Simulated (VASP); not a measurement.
A cell of BeO (wurtzite) near equilibrium:

```
BeO
1.0
    1.34756    -2.33403     0.00000
    1.34756     2.33403     0.00000
    0.00000     0.00000     4.37509
Be O
2 2
Direct
  0.66667   0.33333   0.50006
  0.33333   0.66667   0.00006
  0.66667   0.33333   0.87794
  0.33333   0.66667   0.37794
```

Level of theory: PBEsol GGA, VASP's PBE PAW potentials (set 64) (plane waves; VASP 6.6.1).

```json
[
 {"run": "as it is", "ΔE (meV/atom)": "0.0", "σxx": "-0.09", "σyy": "-0.09", "σzz": "0.00", "largest shear component, with its sign (GPa)": "0.00", "largest force (eV/Å)": "0.004"},
 {"run": "after one change", "ΔE (meV/atom)": "1.6", "σxx": "-0.44", "σyy": "-0.44", "σzz": "0.80", "largest shear component, with its sign (GPa)": "0.00", "largest force (eV/Å)": "0.513"}
]
```
Stress is in GPa, positive when the cell is compressed.

Question: Which change was made?
A) atom 4 (O) moved by -0.025 Å along z
B) shear strain γ_yz = +2.0 % with the ions relaxed
C) uniaxial strain of -4.0 % along x
D) uniaxial strain of +2.0 % along x

Answer: A, atom 4 (O) moved by -0.025 Å along z

The compound is BeO in the wurtzite structure.
